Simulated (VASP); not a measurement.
A convergence study with VASP on Ge (diamond): one setting is varied, all else stays as given below, so the limit is that of these other settings. The cell's lengths are 1 % over those of the tabulated start and one atom is moved, so it is off equilibrium.

```yaml
crystal:
  lattice:
    - [0.00000, 2.85729, 2.85729]
    - [2.85729, 0.00000, 2.85729]
    - [2.85729, 2.85729, 0.00000]
  atoms:
    - { symbol: Ge, position: [0.00000, 0.00000, 0.00000] }
    - { symbol: Ge, position: [0.23940, 0.26060, 0.26060] }
```

Level of theory: PBE GGA, VASP's PBE PAW potentials (set 64) (plane waves; VASP). The tightest run used: 1000 eV cut-off, 9×9×9 Γ-centred mesh, Gaussian smearing of 0.050 eV, potentials Ge_d.

### Question
The settings run are ENCUT = 150; ENCUT = 200; ENCUT = 250; ENCUT = 300; ENCUT = 350; ENCUT = 400; ENCUT = 450; ENCUT = 500; ENCUT = 550; ENCUT = 600; ENCUT = 650; ENCUT = 700; ENCUT = 750; ENCUT = 800; ENCUT = 850; ENCUT = 1000. From which on does the energy per atom stay within 0.001 eV/atom of the tightest run?

### Answer
From ENCUT = 400 on: it is off by 0.0000 there and by no more than 0.001 in any finer run, while ENCUT = 350 is off by 0.0014.
```json
[
 {"setting": "ENCUT = 150", "E (eV/atom)": "22.6775", "pressure (GPa)": "-1139.38", "largest force (eV/Å)": "1.789", "plane waves": "202", "difference judged (eV/atom)": "27.1805"},
 {"setting": "ENCUT = 200", "E (eV/atom)": "-2.6682", "pressure (GPa)": "-141.13", "largest force (eV/Å)": "0.561", "plane waves": "310", "difference judged (eV/atom)": "1.8349"},
 {"setting": "ENCUT = 250", "E (eV/atom)": "-4.4094", "pressure (GPa)": "-17.31", "largest force (eV/Å)": "0.634", "plane waves": "432", "difference judged (eV/atom)": "0.0936"},
 {"setting": "ENCUT = 300", "E (eV/atom)": "-4.5007", "pressure (GPa)": "0.22", "largest force (eV/Å)": "0.641", "plane waves": "560", "difference judged (eV/atom)": "0.0024"},
 {"setting": "ENCUT = 350", "E (eV/atom)": "-4.5044", "pressure (GPa)": "1.61", "largest force (eV/Å)": "0.642", "plane waves": "702", "difference judged (eV/atom)": "0.0014"},
 {"setting": "ENCUT = 400", "E (eV/atom)": "-4.5030", "pressure (GPa)": "1.30", "largest force (eV/Å)": "0.642", "plane waves": "869", "difference judged (eV/atom)": "0.0000"},
 {"setting": "ENCUT = 450", "E (eV/atom)": "-4.5027", "pressure (GPa)": "1.36", "largest force (eV/Å)": "0.642", "plane waves": "1022", "difference judged (eV/atom)": "0.0004"},
 {"setting": "ENCUT = 500", "E (eV/atom)": "-4.5030", "pressure (GPa)": "1.56", "largest force (eV/Å)": "0.642", "plane waves": "1243", "difference judged (eV/atom)": "0.0001"},
 {"setting": "ENCUT = 550", "E (eV/atom)": "-4.5032", "pressure (GPa)": "1.66", "largest force (eV/Å)": "0.641", "plane waves": "1384", "difference judged (eV/atom)": "0.0002"},
 {"setting": "ENCUT = 600", "E (eV/atom)": "-4.5032", "pressure (GPa)": "1.65", "largest force (eV/Å)": "0.641", "plane waves": "1580", "difference judged (eV/atom)": "0.0002"},
 {"setting": "ENCUT = 650", "E (eV/atom)": "-4.5031", "pressure (GPa)": "1.63", "largest force (eV/Å)": "0.642", "plane waves": "1807", "difference judged (eV/atom)": "0.0001"},
 {"setting": "ENCUT = 700", "E (eV/atom)": "-4.5031", "pressure (GPa)": "1.63", "largest force (eV/Å)": "0.642", "plane waves": "1980", "difference judged (eV/atom)": "0.0001"},
 {"setting": "ENCUT = 750", "E (eV/atom)": "-4.5031", "pressure (GPa)": "1.65", "largest force (eV/Å)": "0.642", "plane waves": "2195", "difference judged (eV/atom)": "0.0001"},
 {"setting": "ENCUT = 800", "E (eV/atom)": "-4.5032", "pressure (GPa)": "1.66", "largest force (eV/Å)": "0.642", "plane waves": "2424", "difference judged (eV/atom)": "0.0001"},
 {"setting": "ENCUT = 850", "E (eV/atom)": "-4.5032", "pressure (GPa)": "1.66", "largest force (eV/Å)": "0.642", "plane waves": "2685", "difference judged (eV/atom)": "0.0001"},
 {"setting": "ENCUT = 1000", "E (eV/atom)": "-4.5031", "pressure (GPa)": "1.66", "largest force (eV/Å)": "0.641", "plane waves": "3383", "difference judged (eV/atom)": "0.0000"}
]
```

Left out are rungs that failed or repeat a setting and relaxations that didn't move; long series are thinned to 24 rows.

The compound is Ge in the diamond structure. The cell was not relaxed at this level, it is distorted from the ideal structure.
